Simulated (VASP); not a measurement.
Wanted: the native input for a VASP 6.6.1 run.

| Property | Result |
| --- | --- |
| Task | single point |
| Functional | PBEsol |
| Potentials or basis | VASP PAW PBE potentials, release 64 (Cu, Te) |
| Cutoff | 520 eV |
| k mesh | 5 × 5 × 5 |
| Occupations | gaussian, width 0.05 eV |
| Spin | collinear spin, ferromagnetic start |
| Starting moments | [0.6, 0.0] μB |
| Fixed moment | 0 μB |
| Hubbard terms | Cu d U = 3 eV |
| Further INCAR settings | ALGO = Normal; EDIFF = 1e-07; NBANDS = 20 |

The structure of CuTe lies in POSCAR:

```
CuTe
1.0
    0.0000000000      3.1685600600      3.1685600600
    3.1685600600      0.0000000000      3.1685600600
    3.1685600600      3.1685600600      0.0000000000
Cu Te
1 1
Direct
    0.0000000000      0.0000000000      0.0000000000
    0.2500000000      0.2500000000      0.2500000000
```

The cell comes from a database or a generator and needn't be the stable form of this composition.

The input as run:

INCAR

```
ALGO = Normal ; EDIFF = 1E-7
ENCUT = 520 ; GGA = PS
ISIF = 2 ; ISMEAR = 0
ISPIN = 2 ; LASPH = True
LCHARG = True ; LDAU = True
LDAUJ = 0 0 ; LDAUL = 2 -1
LDAUPRINT = 1 ; LDAUTYPE = 2
LDAUU = 3 0 ; LELF = True
LMAXMIX = 4 ; LORBIT = 11
LREAL = False ; LVHAR = True
LWAVE = False ; MAGMOM = 0.6 0
NBANDS = 20 ; NELM = 60
NUPDOWN = 0 ; PREC = Accurate
SIGMA = 0.05
```

KPOINTS

```
k-points
0
Gamma
  5 5 5
```

Potentials or basis: VASP PAW PBE potentials, release 64 (Cu, Te).

The run is started by

```console
$ cat potpaw_PBE.64/Cu/POTCAR potpaw_PBE.64/Te/POTCAR > POTCAR
$ mpirun -np 1 vasp_std > vasp.out
```

It gave:

- Pressure: -9.0 GPa
- Net moment: 0.00 μB per cell
- Valence electrons inside the program's atomic spheres: Cu 9.86; Te 3.27

Caveat: the PAW data sets were made with another functional, which shifts forces and pressure a little; the total moment is fixed, so each spin has its own Fermi level; the U is typed as a test and isn't derived for this compound.

Run time: 41 s on 1 thread of Intel(R) Xeon(R) Platinum 8488C (Sapphire Rapids), with other jobs on the host, peak memory 0.24 GiB.
